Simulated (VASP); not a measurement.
These are PBEsol GGA, VASP's PBE PAW potentials (set 64) (plane waves; VASP) values and carry that method's errors.

Gaps are without spin-orbit coupling.

Q: Order these relaxed crystals by band gap, smallest first: Li2Se, Fm-3m (225); Cs2AgBiBr6, Fm-3m (225); Zn3CdSe4, Amm2 (38); TiO2, Pbcn (60).

A: Zn3CdSe4, Amm2 (38) (0.87 eV), Cs2AgBiBr6, Fm-3m (225) (1.10 eV), TiO2, Pbcn (60) (2.61 eV), Li2Se, Fm-3m (225) (2.81 eV)
